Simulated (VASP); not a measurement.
Method: revPBE GGA, VASP's PBE PAW potentials (set 64) (plane waves; VASP 6.6.1).

A VASP calculation is set up with these files.

**INCAR**
```
! general
SYSTEM  = KNbO3
PREC    = Accurate
ENCUT   = 400
LREAL   = F
LASPH   = T

! electronic loop
EDIFF   = 1E-03   ! SCF stop (eV)
NELM    = 100   ! most electronic steps
ALGO    = Normal
LMAXMIX = 4   ! l cut-off of mixed one-centre charges

! smearing
ISMEAR  = 0
SIGMA   = 0.1   ! width (eV)

! functional
GGA     = RE

! ions
ISIF    = 2   ! forces and stress, cell fixed

! output
LWAVE   = F
LCHARG  = F
```

File KPOINTS:
```
Automatic
0
gamma
  4 4 1
```

File POSCAR:
```
KNbO3
1.0
  3.9997670000   0.0000000000   0.0000000000
  0.0000000000   3.9997670000   0.0000000000
  0.0000000000   0.0000000000  18.0438000000
K Nb O
2 2 6
Cart
  0.0000000000   0.0000000000   8.0146048650
  0.0000000000   0.0000000000  12.0438034488
  1.9998835000   1.9998835000   5.9999965512
  1.9998835000   1.9998835000  10.0291951350
  0.0000000000   1.9998835000   5.9999965512
  1.9998835000   0.0000000000   5.9999965512
  1.9998835000   1.9998835000   8.0146048650
  0.0000000000   1.9998835000  10.0291951350
  1.9998835000   0.0000000000  10.0291951350
  1.9998835000   1.9998835000  12.0438034488
```

POTCAR, in this order: K_sv Nb_sv O (PBE.64 set). Program: vasp_std.

Output

File OUTCAR:
```
 ion  position               nearest neighbor table
   1  0.000  0.000  0.444-   7 2.83   7 2.83   7 2.83   7 2.83   8 2.84   9 2.84   9 2.84   8 2.84
                             6 2.84   5 2.84   6 2.84   5 2.84
   2  0.000  0.000  0.667-  10 2.83  10 2.83  10 2.83  10 2.83   9 2.84   9 2.84   8 2.84   8 2.84
  LATTYP: Found a simple tetragonal cell.
 ALAT       =     3.9997670000
 C/A-ratio  =     4.5112127781
 Subroutine PRICEL returns:
 Original cell was already a primitive cell.
 Subroutine GETGRP returns: Found  8 space group operations
The static configuration has the point symmetry C_4v.
The dynamic configuration has the point symmetry C_4v.
 Subroutine INISYM returns: Found  8 space group operations
 Subroutine IBZKPT returns following result:
 Found      6 irreducible k-points:

 Following reciprocal coordinates:
            Coordinates               Weight
  0.000000  0.000000  0.000000      1.000000
  0.250000  0.000000  0.000000      4.000000
  0.500000  0.000000  0.000000      2.000000
  0.250000  0.250000  0.000000      4.000000
  0.500000  0.250000  0.000000      4.000000
  0.500000  0.500000  0.000000      1.000000
   k-points           NKPTS =      6   k-points in BZ     NKDIM =      6   number of bands    NBANDS=     48
   number of dos      NEDOS =    301   number of ions     NIONS =     10
   total plane-waves  NPLWV =  94080
   dimension x,y,z NGX =    28 NGY =   28 NGZ =  120
   dimension x,y,z NGXF=    56 NGYF=   56 NGZF=  240
   ions per type =               2   2   6
   PREC   = accura    normal or accurate (medium, high low for compatibility)
   ISTART =      0    job   : 0-new  1-cont  2-samecut
   ICHARG =      2    charge: 1-file 2-atom 10-const
   ISPIN  =      1    spin polarized calculation?
   LNONCOLLINEAR =      F non collinear calculations
   LSORBIT =      F    spin-orbit coupling
   INIWAV =      1    electr: 0-lowe 1-rand  2-diag
   ENCUT  =  400.0 eV  29.40 Ry    5.42 a.u.   6.52  6.52 29.42*2*pi/ulx,y,z
   NELM   =    100;   NELMIN=  2; NELMDL= -5     # of ELM steps
   EDIFF  = 0.1E-02   stopping-criterion for ELM
   LREAL  =      F    real-space projection
   NLSPLINE    = F    spline interpolate recip. space projectors
   LMAXMIX     =    4 max onsite mixed and CHGCAR
   VOSKOWN=      0    Vosko Wilk Nusair interpolation
   EDIFFG = 0.1E-01   stopping-criterion for IOM
   NSW    =      0    number of steps for IOM
   NBLOCK =      1;   KBLOCK =      1    inner block; outer block
   IBRION =     -1    ionic relax: 0-MD 1-quasi-New 2-CG
   NFREE  =      0    steps in history (QN), initial steepest desc. (CG)
   ISIF   =      2    stress and relaxation
   ISYM   =      2    0-nonsym 1-usesym 2-fastsym
   TEIN   =    0.0    initial temperature
   TEBEG  =    0.0;   TEEND  =   0.0 temperature during run
   SMASS  =  -3.00    Nose mass-parameter (am)
   PSTRESS=    0.0 pullay stress
   NELECT =      80.0000    total number of electrons
   EFERMI =   0.00;   METHOD = LEGACY
   ISMEAR =     0;   SIGMA  =   0.10  broadening in eV -4-tet -1-fermi 0-gaus
   IALGO  =     38    algorithm
   LDIAG  =      T    sub-space diagonalisation (order eigenvalues)
   IMIX   =      4    mixing-type and parameters
     AMIX     =   0.40;   BMIX     =  1.00
     AMIX_MAG =   1.60;   BMIX_MAG =  1.00
     AMIN     =   0.10
   GGA     = RE    functional components
   VOSKOWN =     0    Vosko Wilk Nusair interpolation
   LHFCALC =     F    Hartree Fock is set to
   LHFONE  =     F    Hartree Fock one center treatment
   AEXX    =    0.0000 exact exchange contribution
   IVDW    =     0    specifies the selected vdW correction
   LEPSILON=     F    determine dielectric tensor
   LRPA    =     F    only Hartree local field effects (RPA)
  energy-cutoff  :      400.00
  volume of cell :      288.67
      direct lattice vectors                 reciprocal lattice vectors
...
```

File OSZICAR:
```
       N       E                     dE             d eps       ncg     rms          rms(c)
DAV:   1     0.714022309576E+03    0.71402E+03   -0.37673E+04   688   0.124E+03
DAV:   2    -0.148202551933E+02   -0.72884E+03   -0.71103E+03   768   0.431E+02
DAV:   3    -0.890688747313E+02   -0.74249E+02   -0.73583E+02   880   0.132E+02
DAV:   4    -0.934271268254E+02   -0.43583E+01   -0.43472E+01   904   0.318E+01
DAV:   5    -0.936926626769E+02   -0.26554E+00   -0.26546E+00   992   0.577E+00    0.276E+01
DAV:   6    -0.741141082290E+02    0.19579E+02   -0.10523E+02   792   0.531E+01    0.157E+01
DAV:   7    -0.740088134438E+02    0.10529E+00   -0.30444E+01   864   0.212E+01    0.897E+00
DAV:   8    -0.725651383946E+02    0.14437E+01   -0.24444E+00   848   0.105E+01    0.507E+00
DAV:   9    -0.735866308130E+02   -0.10215E+01   -0.37175E+00   816   0.110E+01    0.135E+01
DAV:  10    -0.721855339292E+02    0.14011E+01   -0.27408E+00   816   0.593E+00    0.269E+00
DAV:  11    -0.723065119033E+02   -0.12098E+00   -0.10984E+00   808   0.383E+00    0.218E+00
DAV:  12    -0.722329629404E+02    0.73549E-01   -0.10385E-01   824   0.167E+00    0.163E+00
DAV:  13    -0.721533701922E+02    0.79593E-01   -0.53207E-02   808   0.114E+00    0.989E-01
DAV:  14    -0.721160627412E+02    0.37307E-01   -0.15648E-02   752   0.750E-01    0.747E-01
DAV:  15    -0.721004615556E+02    0.15601E-01   -0.21886E-02   792   0.849E-01    0.505E-01
DAV:  16    -0.721032049885E+02   -0.27434E-02   -0.61492E-03   720   0.324E-01    0.593E-01
DAV:  17    -0.721019746816E+02    0.12303E-02   -0.28610E-04   432   0.109E-01    0.538E-01
DAV:  18    -0.720982715272E+02    0.37032E-02   -0.59577E-03   712   0.427E-01    0.265E-01
DAV:  19    -0.720983565614E+02   -0.85034E-04   -0.26842E-03   528   0.254E-01
   1 F= -.72098357E+02 E0= -.72092532E+02  d E =-.116488E-01
```

OUTCAR:
```
------------------------ aborting loop because EDIFF is reached ----------------------------------------
  FORCE on cell =-STRESS in cart. coord.  units (eV):
  Direction    XX          YY          ZZ          XY          YZ          ZX
  --------------------------------------------------------------------------------------
  Total       -1.3506032     -1.3506032     -7.6469754      0.0000000      0.0000000      0.0000000
  in kB       -7.4961966     -7.4961966    -42.4426883      0.0000000      0.0000000      0.0000000
  external PRESSURE =     -19.1450272 kB  Pullay stress =       0.0000000 kB
  volume of cell :      288.67
      direct lattice vectors                 reciprocal lattice vectors
     3.999767000  0.000000000  0.000000000     0.250014563  0.000000000  0.000000000
     0.000000000  3.999767000  0.000000000     0.000000000  0.250014563  0.000000000
     0.000000000  0.000000000 18.043800000     0.000000000  0.000000000  0.055420699
 POSITION                                       TOTAL-FORCE (eV/Angst)
 -----------------------------------------------------------------------------------
      0.00000      0.00000      8.01460        -0.000000     -0.000000      0.336524
      0.00000      0.00000     12.04380         0.000000      0.000000      0.635273
      1.99988      1.99988      6.00000         0.000000     -0.000000      5.087679
      1.99988      1.99988     10.02920         0.000000      0.000000      5.685454
      0.00000      1.99988      6.00000         0.000000     -0.000000     -1.475669
      1.99988      0.00000      6.00000         0.000000     -0.000000     -1.475669
      1.99988      1.99988      8.01460         0.000000      0.000000     -4.574030
      0.00000      1.99988     10.02920         0.000000     -0.000000     -0.852538
      1.99988      0.00000     10.02920         0.000000     -0.000000     -0.852538
      1.99988      1.99988     12.04380         0.000000      0.000000     -2.514488
 -----------------------------------------------------------------------------------
    total drift:                               -0.000000      0.000000      0.019726
  FREE ENERGIE OF THE ION-ELECTRON SYSTEM (eV)
  ---------------------------------------------------
  free  energy   TOTEN  =       -72.0983565614 eV

  energy  without entropy=      -72.0867077468  energy(sigma->0) =      -72.09253215
```
(Selected blocks of OUTCAR.)

At this cut-off the stress carries a Pulay error, which pulls relaxed volumes low. The cell holds a wide vacuum, so values per volume refer to the whole cell.

The cell is a sheet with vacuum, built from a database entry that may be metastable or hypothetical.
